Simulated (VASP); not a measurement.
# SnSe, relaxation of the cell: which settings are enough?

SnSe, Fm-3m (no. 225), 2 atoms in the cell. PBE; PAW potentials Sn_d, Se (PBE set). VASP 6.6.1.

Wanted: cell volume within 0.2 %; lattice lengths within 0.1 %; shortest distances from each atom, periodic images included within 0.005 Å.

What the run is for: cell; Accuracy asked: standard.

The series start from Plane-wave cutoff (eV): 360; k-point mesh: 5 × 5 × 5; Relaxation passes: 2; Ionic threshold (EDIFFG): -0.005; Electronic threshold (eV): 1e-6; Precision mode (PREC): Accurate; Relaxation algorithm: IBRION=2 POTIM=0.5. Each series keeps the choices made before it, and each single choice may use up half of a tolerance. Times cover all steps of a run.

## Plane-wave cutoff (eV)

| Plane-wave cutoff (eV) | Cell volume (Å³) | Lattice lengths, largest deviation against the largest value | Shortest distances from each atom, periodic images included, largest deviation (Å) | Time (s) |
|---|---|---|---|---|
| 240 | 54.76 | 0.39 % | 0.0118 | 13 |
| 280 | 55.27 | 0.087 % | 0.0026 | 18 |
| 310 | 55.06 | 0.21 % | 0.0064 | 20 |
| 360 | 55.19 | 0.14 % | 0.0041 | 23 |
| 420 | 55.39 | 0.013 % | 0.0004 | 28 |
| 500 | 55.34 | 0.04 % | 0.0012 | 30 |
| 620 (reference) | 55.41 | 0 % | 0.0000 | 37 |

Chosen: 620; the next looser run is off by more than half of the tolerance, so convergence isn't shown beyond this value.

## k-point mesh

| k-point mesh | Cell volume (Å³) | Lattice lengths, largest deviation against the largest value | Shortest distances from each atom, periodic images included, largest deviation (Å) | Time (s) |
|---|---|---|---|---|
| 3 × 3 × 3 | 53.88 | 1 % | 0.0312 | 31 |
| 4 × 4 × 4 | 54.09 | 0.91 % | 0.0274 | 35 |
| 5 × 5 × 5 | 55.41 | 0.1 % | 0.0032 | 37 |
| 7 × 7 × 7 | 55.63 | 0.029 % | 0.0009 | 56 |
| 8 × 8 × 8 (reference) | 55.58 | 0 % | 0.0000 | 75 |

Chosen: 7 × 7 × 7, the loosest value from which every tighter one stays within half of the tolerance.

## Relaxation passes

| Relaxation passes | Cell volume (Å³) | Lattice lengths, largest deviation against the largest value | Shortest distances from each atom, periodic images included, largest deviation (Å) | Time (s) |
|---|---|---|---|---|
| 1 | 55.63 | 0 % | 0.0000 | 42 |
| 2 | 55.63 | 0 % | 0.0000 | 56 |
| 3 (reference) | 55.63 | 0 % | 0.0000 | 66 |

Chosen: 1.

## Ionic threshold (EDIFFG)

| Ionic threshold (EDIFFG) | Cell volume (Å³) | Lattice lengths, largest deviation against the largest value | Shortest distances from each atom, periodic images included, largest deviation (Å) | Time (s) |
|---|---|---|---|---|
| -0.05 | 55.87 | 0.15 % | 0.0045 | 40 |
| -0.02 | 55.63 | 0.0077 % | 0.0002 | 45 |
| -0.01 | 55.63 | 0.0077 % | 0.0002 | 46 |
| -0.005 | 55.63 | 0.0077 % | 0.0002 | 42 |
| -0.002 (reference) | 55.62 | 0 % | 0.0000 | 56 |

Chosen: -0.02.

## Electronic threshold (eV)

| Electronic threshold (eV) | Cell volume (Å³) | Lattice lengths, largest deviation against the largest value | Shortest distances from each atom, periodic images included, largest deviation (Å) | Time (s) |
|---|---|---|---|---|
| 0.0001 | 55.69 | 0.044 % | 0.0013 | 44 |
| 1e-5 | 55.62 | 0.0012 % | 0.0000 | 33 |
| 1e-6 | 55.63 | 0.0091 % | 0.0003 | 45 |
| 1e-7 (reference) | 55.62 | 0 % | 0.0000 | 51 |

Chosen: 1e-5.

## Precision mode (PREC)

| Precision mode (PREC) | Cell volume (Å³) | Lattice lengths, largest deviation against the largest value | Shortest distances from each atom, periodic images included, largest deviation (Å) | Time (s) |
|---|---|---|---|---|
| Normal | 55.62 | 0.00093 % | 0.0000 | 28 |
| Accurate (reference) | 55.62 | 0 % | 0.0000 | 33 |

Chosen: Normal.

## Relaxation algorithm

| Relaxation algorithm | Cell volume (Å³) | Lattice lengths, largest deviation against the largest value | Shortest distances from each atom, periodic images included, largest deviation (Å) | Time (s) |
|---|---|---|---|---|
| IBRION=2 POTIM=0.5 | 55.62 | 0 % | 0.0000 | 28 |
| IBRION=2 POTIM=0.2 | 55.74 | 0.073 % | 0.0022 | 30 |
| IBRION=1 POTIM=0.5 | 55.66 | 0.023 % | 0.0007 | 31 |
| IBRION=1 POTIM=0.2 | 55.74 | 0.076 % | 0.0023 | 29 |

Chosen: IBRION=2 POTIM=0.5; no other choice that stays within half of the tolerance saves 30 % of the time.

## All choices together

| Input | Cell volume (Å³) | Lattice lengths, largest deviation against the largest value | Shortest distances from each atom, periodic images included, largest deviation (Å) | Time (s) |
|---|---|---|---|---|
| the program's defaults (naive) | 53.72 | 1.1 % | 0.0340 | 4.0 |
| chosen settings | 55.62 | 0.029 % | 0.0009 | 28 |
| reference settings throughout | 55.57 | 0 % | 0.0000 | 115 |

The chosen settings stay within the tolerance of the reference run, but the reference itself isn't shown to be converged in: Plane-wave cutoff (eV).

Values of the reference run: Lattice lengths: 4.283, 4.283, 4.283 Å; Shortest distances from each atom, periodic images included: 3.029, 3.029, 3.029, 3.029, 3.029, 3.029, 3.029, 3.029 Å.

## The input

INCAR.step1:
```
SYSTEM = SnSe
GGA      = PE             ! functional
ISMEAR   = 0              ! smearing method
SIGMA    = 0.03           ! smearing width, eV
LWAVE    = .FALSE.        ! write WAVECAR
LCHARG   = .FALSE.        ! write CHGCAR
NSW      = 80             ! ionic steps
PREC     = Normal         ! precision mode
LASPH    = .TRUE.         ! aspherical terms in the spheres
LREAL    = .FALSE.        ! projectors in reciprocal space
ALGO     = Normal         ! electronic algorithm
EDIFF    = 1E-5           ! SCF threshold, eV
NELM     = 120            ! most SCF steps
GGA_COMPAT= .FALSE.      
IBRION   = 2              ! ionic algorithm
ISIF     = 3              ! what is computed and relaxed
EDIFFG   = -0.02          ! ionic threshold
NELMIN   = 4            
ENCUT    = 620            ! plane-wave cutoff, eV
EFERMI   = MIDGAP       
POTIM    = 0.5            ! step
```

INCAR.step2, as INCAR.step1 but for:
```
- NSW = 80
- IBRION = 2
- ISIF = 3
- EDIFFG = -0.02
- NELMIN = 4
- POTIM = 0.5
+ ISIF = 2
```

KPOINTS:
```
Automatic mesh
0
Gamma
  7 7 7
  0 0 0
```

POSCAR.step1:
```
SnSe
1.0
    0.0000000000      3.0100000000      3.0100000000
    3.0100000000      0.0000000000      3.0100000000
    3.0100000000      3.0100000000      0.0000000000
Sn Se
1 1
Direct
    0.0000000000      0.0000000000      0.0000000000
    0.5000000000      0.5000000000      0.5000000000
```

Commands (each step's output is kept before the next begins):
```
cat potpaw_PBE.64/Sn_d/POTCAR potpaw_PBE.64/Se/POTCAR > POTCAR
cp INCAR.step1 INCAR
cp POSCAR.step1 POSCAR
mpirun -np 1 vasp_std > vasp.out
cp CONTCAR POSCAR
cp INCAR.step2 INCAR
mpirun -np 1 vasp_std > vasp.out
```

The chosen input took VASP 6.6.1 28 s on 1 core (Intel Xeon 6975P-C (Granite Rapids)), a shared host.
